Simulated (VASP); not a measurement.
# LaCuS2 (R-3m) in VASP: single point with PBE

Aim: the single point of LaCuS2 with PBE.

Everything below comes from runs of VASP 6.6.1. Logs are shortened: lines on timing, memory, paths and dates and some standing lists are left out, and cuts for length are marked.

## 1. The cell of the first run

The structure is trigonal, space group R-3m (No. 166). Conventional cell: a = 4.132 Å, b = 4.132 Å, c = 17.109 Å, α = 90.00°, β = 90.00°, γ = 120.00°. Cu (site symmetry -3m) has 6 S at 2.70 Å and 6 La at 3.72 Å within 3.8 Å. La (site symmetry -3m) has 6 S at 2.87 Å and 6 Cu at 3.72 Å within 3.8 Å. S (site symmetry 3m) has 3 Cu at 2.70 Å and 3 La at 2.87 Å and 3 S at 3.47 Å within 3.6 Å.

## 2. Single point, PBE

INCAR

```
SYSTEM = LaCuS2
ALGO     = Normal         ! electronic algorithm
EDIFF    = 1E-6           ! SCF threshold, eV
ENCUT    = 600            ! plane-wave cutoff, eV
GGA      = PE             ! functional
GGA_COMPAT= .False.      
ISIF     = 2              ! what is computed and relaxed
ISMEAR   = 0              ! smearing method
LASPH    = .True.         ! aspherical terms in the spheres
LCHARG   = .False.        ! write CHGCAR
LMAXMIX  = 6              ! l up to which the mixer works
LREAL    = .False.        ! projectors in reciprocal space
LWAVE    = .False.        ! write WAVECAR
NBANDS   = 25             ! bands
NELM     = 200            ! most SCF steps
PREC     = Accurate       ! precision mode
SIGMA    = 0.01           ! smearing width, eV
```

KPOINTS

```
k-points
0
Gamma
  6 6 6
  0 0 0
```

POSCAR

```
LaCuS2
1.0
    2.0659896073      1.1927996559      5.7030646401
   -2.0659896073      1.1927996559      5.7030646401
    0.0000000000     -2.3855993118      5.7030646401
Cu La S
1 1 2
Direct
    1.0000000000      0.0000000000      0.0000000000
    0.5000000000      0.5000000000      0.5000000000
    0.2596595099      0.2596595099      0.2596595099
    0.7403404901      0.7403404901      0.7403404901
```

Potentials or basis: VASP PAW PBE potentials, release 64 (Cu, La, S).

The run is started by

```sh
> cat potpaw_PBE.64/Cu/POTCAR potpaw_PBE.64/La/POTCAR potpaw_PBE.64/S/POTCAR > POTCAR
> mpirun -np 1 vasp_std > vasp.out
```

OUTCAR:

```text
SYSTEM = LaCuS2
   EDIFF = 1E-6
   ENCUT = 600
   GGA = PE
   ISIF = 2
   ISMEAR = 0
   LASPH = .True.
   LREAL = .False.
   NELM = 200
   PREC = Accurate

 ion  position               nearest neighbor table
   1  0.000  0.000  0.000-   4 2.70   3 2.70   4 2.70   4 2.70   3 2.70   3 2.70
   2  0.500  0.500  0.500-   3 2.87   4 2.87   3 2.87   3 2.87   4 2.87   4 2.87
   3  0.260  0.260  0.260-   1 2.70   1 2.70   1 2.70   2 2.87   2 2.87   2 2.87
   4  0.740  0.740  0.740-   1 2.70   1 2.70   1 2.70   2 2.87   2 2.87   2 2.87

  LATTYP: Found a trigonal (rhomboedric) cell.
 ALAT       =     6.1819115463
 COS(alpha) =     0.7766218513

  Lattice vectors:

 A1 = (   2.0659896073,   1.1927996559,   5.7030646401)
 A2 = (  -2.0659896073,   1.1927996559,   5.7030646401)
 A3 = (   0.0000000000,  -2.3855993118,   5.7030646401)

Analysis of symmetry for initial positions (statically):
=====================================================================
 Subroutine PRICEL returns:
 Original cell was already a primitive cell.

 Routine SETGRP: Setting up the symmetry group for a
 trigonal (rhombohedral) supercell.

 Subroutine GETGRP returns: Found 12 space group operations
 (whereof 12 operations were pure point group operations)
 out of a pool of 12 trial point group operations.

The static configuration has the point symmetry D_3d.

Analysis of symmetry for dynamics (positions and initial velocities):
=====================================================================
 Subroutine PRICEL returns:
 Original cell was already a primitive cell.

 Routine SETGRP: Setting up the symmetry group for a
 trigonal (rhombohedral) supercell.

 Subroutine GETGRP returns: Found 12 space group operations
 (whereof 12 operations were pure point group operations)
 out of a pool of 12 trial point group operations.

The dynamic configuration has the point symmetry D_3d.

 Subroutine INISYM returns: Found 12 space group operations
 (whereof 12 operations are pure point group operations),
 and found     1 'primitive' translations

----------------------------------------------------------------------------------------

                                     Primitive cell

  volume of cell :      84.3248

  direct lattice vectors                    reciprocal lattice vectors
     2.065989607  1.192799656  5.703064640     0.242014770  0.139727293  0.058448107
    -2.065989607  1.192799656  5.703064640    -0.242014770  0.139727293  0.058448107
     0.000000000 -2.385599312  5.703064640     0.000000000 -0.279454585  0.058448107

  length of vectors
     6.181911546  6.181911546  6.181911546     0.285501395  0.285501395  0.285501395

  position of ions in fractional coordinates (direct lattice)
     0.000000000  0.000000000  0.000000000
     0.500000000  0.500000000  0.500000000
     0.259659510  0.259659510  0.259659510
     0.740340490  0.740340490  0.740340490

  ion indices of the primitive-cell ions
   primitive index   ion index
                 1           1
                 2           2
                 3           3
                 4           4

----------------------------------------------------------------------------------------

 KPOINTS: k-points

Automatic generation of k-mesh.
 Grid dimensions read from file:
 generate k-points for:    6    6    6

 Generating k-lattice:

  Cartesian coordinates                     Fractional coordinates (reciprocal lattice)
     0.040335795  0.023287882  0.009741351     0.166666667  0.000000000  0.000000000
    -0.040335795  0.023287882  0.009741351     0.000000000  0.166666667  0.000000000
     0.000000000 -0.046575764  0.009741351     0.000000000  0.000000000  0.166666667

  Length of vectors
     0.047583566  0.047583566  0.047583566

  Shift w.r.t. Gamma in fractional coordinates (k-lattice)
     0.000000000  0.000000000  0.000000000

 Subroutine IBZKPT returns following result:
 ===========================================

 Found     32 irreducible k-points:

 Following reciprocal coordinates:
            Coordinates               Weight
  0.000000  0.000000  0.000000      1.000000
  0.166667  0.000000  0.000000      6.000000
  0.333333  0.000000 -0.000000      6.000000
  0.500000  0.000000  0.000000      3.000000
  0.166667  0.166667  0.000000      6.000000
  0.333333  0.166667 -0.000000     12.000000
[... 16 lines left out ...]
  0.500000  0.500000  0.166667      6.000000
 -0.333333  0.500000  0.166667     12.000000
 [... further k-points ...]
   k-points           NKPTS =     32   k-points in BZ     NKDIM =     32   number of bands    NBANDS=     25
   number of dos      NEDOS =    301   number of ions     NIONS =      4
   total plane-waves  NPLWV = 125000
   dimension x,y,z NGX =    50 NGY =   50 NGZ =   50
   dimension x,y,z NGXF=   100 NGYF=  100 NGZF=  100
   ions per type =               1   1   2
   NGX,Y,Z   is equivalent  to a cutoff of  13.45, 13.45, 13.45 a.u.
   NGXF,Y,Z  is equivalent  to a cutoff of  26.89, 26.89, 26.89 a.u.
 SYSTEM =  LaCuS2
   PREC   = accura    normal or accurate (medium, high low for compatibility)
   ISTART =      0    job   : 0-new  1-cont  2-samecut
   ICHARG =      2    charge: 1-file 2-atom 10-const
   ISPIN  =      1    spin polarized calculation?
   LNONCOLLINEAR =      F non collinear calculations
   LSORBIT =      F    spin-orbit coupling
   LASPH  =      T    aspherical Exc in radial PAW
   ENCUT  =  600.0 eV  44.10 Ry    6.64 a.u.  12.35 12.35 12.35*2*pi/ulx,y,z
   NELM   =    200;   NELMIN=  2; NELMDL= -5     # of ELM steps
   EDIFF  = 0.1E-05   stopping-criterion for ELM
   LREAL  =      F    real-space projection
   EDIFFG = 0.1E-04   stopping-criterion for IOM
   NSW    =      0    number of steps for IOM
   IBRION =     -1    ionic relax: 0-MD 1-quasi-New 2-CG
   NFREE  =      0    steps in history (QN), initial steepest desc. (CG)
   ISIF   =      2    stress and relaxation
   ISYM   =      2    0-nonsym 1-usesym 2-fastsym
   POTIM  = 0.5000    time-step for ionic-motion
   TEBEG  =    0.0;   TEEND  =   0.0 temperature during run
   PSTRESS=    0.0 pullay stress
   NELECT =      34.0000    total number of electrons
   NUPDOWN=      -1.0000    fix difference up-down
   EMIN   =  10.00;   EMAX   =-10.00  energy-range for DOS
   EFERMI =   0.00;   METHOD = LEGACY
   ISMEAR =     0;   SIGMA  =   0.01  broadening in eV -4-tet -1-fermi 0-gaus
   EFERMI_NEDOS =   21; number of points for ismear=-14 and -15
   IALGO  =     38    algorithm
   IMIX   =      4    mixing-type and parameters
     AMIX     =   0.40;   BMIX     =  1.00
     AMIX_MAG =   1.60;   BMIX_MAG =  1.00
  volume/ion in A,a.u.               =      21.08       142.26
  Fermi-wavevector in a.u.,A,eV,Ry     =   1.209436  2.285502 19.901710  1.462734
  Thomas-Fermi vector in A             =   2.345013
   LORBIT       =      0    0 simple, 1 ext, 2 COOP (PROOUT), +10 PAW based schemes
   GGA     = PE    functional components
   LHFCALC =     F    Hartree Fock is set to
   AEXX    =    0.0000 exact exchange contribution
   IVDW    =     0    specifies the selected vdW correction
   LEPSILON=     F    determine dielectric tensor
   LRPA    =     F    only Hartree local field effects (RPA)
 non-spin polarized calculation
 Gauss-broadening in eV      SIGMA  =   0.01
  energy-cutoff  :      600.00
  volume of cell :       84.32
 maximum number of plane-waves:      2836
 NGX is ok and might be reduce to    50
   NGX = 25   NGY = 25   NGZ = 25

 number of electron      33.9999999 magnetization

 Free energy of the ion-electron system (eV)
  ---------------------------------------------------
  ext. energy  EPLUGINS =         0.00000000
  ---------------------------------------------------
  free energy    TOTEN  =       -21.77294288 eV

  energy without entropy =      -21.77294288  energy(sigma->0) =      -21.77294288

 E-fermi :   6.5932     XC(G=0): -10.2318

 val. band max:        6.4816095117   @ k =   0.5000   0.0000   0.0000
 cond. band min:       8.0122413020   @ k =   0.5000   0.5000   0.0000
 fundamental gap:      1.5306317903
 Fermi energy:         6.5931913016

 k-point     1 :       0.0000    0.0000    0.0000
  band No.  band energies     occupation
      1     -25.4980      2.00000
      2      -9.7110      2.00000
      3      -9.0744      2.00000
      4      -9.0744      2.00000
      5      -6.2781      2.00000
      6      -4.4805      2.00000
[... 17 lines left out ...]
     24       9.6102      0.00000
     25       9.8353      0.00000

 k-point     2 :       0.1667    0.0000    0.0000
  band No.  band energies     occupation
      1     -25.4849      2.00000
      2      -9.6354      2.00000
      3      -9.3412      2.00000
      4      -9.1115      2.00000
      5      -5.9555      2.00000
      6      -4.6957      2.00000
[... 17 lines left out ...]
     24       9.5567      0.00000
     25       9.8297      0.00000

 k-point     3 :       0.3333    0.0000   -0.0000
  band No.  band energies     occupation
      1     -25.4585      2.00000
      2      -9.7844      2.00000
      3      -9.4505      2.00000
      4      -9.1841      2.00000
      5      -5.6375      2.00000
      6      -4.8233      2.00000
[... 17 lines left out ...]
     24       9.6118      0.00000
     25       9.7869      0.00000

 k-point     4 :       0.5000    0.0000    0.0000
  band No.  band energies     occupation
      1     -25.4452      2.00000
      2      -9.9676      2.00000
      3      -9.3529      2.00000
      4      -9.2197      2.00000
      5      -5.7274      2.00000
      6      -4.6361      2.00000
[... 17 lines left out ...]
     24       9.6321      0.00000
     25       9.8430      0.00000
[... 477 lines left out ...]
 k-point    22 :      -0.1667    0.3333    0.1667
  band No.  band energies     occupation
      1     -25.4452      2.00000
      2      -9.8613      2.00000
      3      -9.3964      2.00000
      4      -9.3320      2.00000
      5      -5.3325      2.00000
      6      -5.0267      2.00000
[... 17 lines left out ...]
     24       9.6001      0.00000
     25       9.7911      0.00000

 k-point    23 :       0.5000    0.5000    0.1667
  band No.  band energies     occupation
      1     -25.4583      2.00000
      2      -9.7938      2.00000
      3      -9.4763      2.00000
      4      -9.1859      2.00000
      5      -5.4455      2.00000
      6      -4.9401      2.00000
[... 17 lines left out ...]
     24       9.7109      0.00000
     25       9.7546      0.00000

 k-point    24 :      -0.3333    0.5000    0.1667
  band No.  band energies     occupation
      1     -25.4451      2.00000
      2      -9.8568      2.00000
      3      -9.4197      2.00000
      4      -9.3294      2.00000
      5      -5.4345      2.00000
      6      -4.8572      2.00000
[... 17 lines left out ...]
     24       9.6501      0.00000
     25       9.8190      0.00000

 [... further k-points ...]
[... 5 lines left out ...]
  --------------------------------------------------------------------------------------
  -------------------------------------------------------------------------------------
  Total        0.1493683      0.1493683     -0.0765092      0.0000000     -0.0000000      0.0000000
  in kB        2.8380101      2.8380101     -1.4536800      0.0000000     -0.0000000      0.0000000
  external PRESSURE =       1.4074467 kB  Pullay stress =       0.0000000 kB

 VOLUME and BASIS-vectors are now :
 -----------------------------------------------------------------------------
  energy-cutoff  :      600.00
  volume of cell :       84.32
      direct lattice vectors                 reciprocal lattice vectors
     2.065989607  1.192799656  5.703064640     0.242014770  0.139727293  0.058448107
    -2.065989607  1.192799656  5.703064640    -0.242014770  0.139727293  0.058448107
     0.000000000 -2.385599312  5.703064640     0.000000000 -0.279454585  0.058448107

 POSITION                                       TOTAL-FORCE (eV/Angst)
 -----------------------------------------------------------------------------------
      0.00000      0.00000      0.00000        -0.000000      0.000000     -0.000000
      0.00000      0.00000      8.55460         0.000000     -0.000000     -0.000000
      0.00000      0.00000      4.44256         0.000000     -0.000000     -0.012752
      0.00000      0.00000     12.66663         0.000000      0.000000      0.012752
 -----------------------------------------------------------------------------------
    total drift:                                0.000000      0.000000     -0.000000

  FREE ENERGIE OF THE ION-ELECTRON SYSTEM (eV)
  ---------------------------------------------------
  free  energy   TOTEN  =       -21.7729428802 eV

  energy  without entropy=      -21.7729428802  energy(sigma->0) =      -21.77294288
```

It took 5.4 min on 1 thread of Intel Xeon 8481C, shared host; peak memory 0.43 GiB.

Results:

```yaml
Free_energy: -21.7729 eV
Pressure: 0.1 GPa
Largest_force: 0.013 eV/Å
Band_gap_on_the_k_mesh: 1.53 eV (least direct gap 1.82 eV)
```

Forces in eV/Å, atoms in the order of the input:
```
Cu   0.000  0.000  0.000
La   0.000  0.000  0.000
S    0.000  0.000 -0.013
S    0.000  0.000  0.013
```

Levels at points of the mesh, in eV from the valence-band top:
```csv
k point,band 14,band 15,band 16,band 17,band 18,band 19,band 20,band 21
"(0.00, 0.00, 0.00)",-1.17,-0.78,-0.68,-0.68,2.10,2.44,2.69,2.69
"(0.50, 0.00, 0.00)",-1.19,-1.17,-0.13,0.00,2.16,2.64,2.77,2.83
"(0.50, 0.50, 0.00)",-1.20,-1.19,-0.51,-0.35,1.53,2.59,2.73,2.87
"(0.50, 0.50, 0.50)",-1.32,-1.25,-0.03,-0.03,2.01,2.47,2.47,2.57
```

Caveat: spin-orbit coupling is left out, which moves the levels of the heavy elements.
